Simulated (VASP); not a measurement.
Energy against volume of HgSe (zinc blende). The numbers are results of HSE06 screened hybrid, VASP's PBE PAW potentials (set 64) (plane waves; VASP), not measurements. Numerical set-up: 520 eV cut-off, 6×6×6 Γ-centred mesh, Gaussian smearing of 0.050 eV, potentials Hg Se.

```
V (Å³/atom)  E (eV/atom)
-----------  -----------
28.031          -2.63450
28.955          -2.64700
29.879          -2.64909
30.803          -2.64215
```

Question: Fit these four points and predict the energy of the run at 31.727 Å³/atom.

Answer: A cubic in V^(−2/3), the third-order Birch-Murnaghan form, passes through the four points with V0 = 29.61 Å³/atom and B0 = 52 GPa, and gives -2.6274 eV/atom there. The run gave -2.6283 eV/atom, -1.0 meV/atom from the fit; all five points give B0 = 51 GPa.

The compound is HgSe in the zinc blende structure. It was relaxed first, which changed the volume by +5 %. The cell's shape comes from a PBE relaxation.
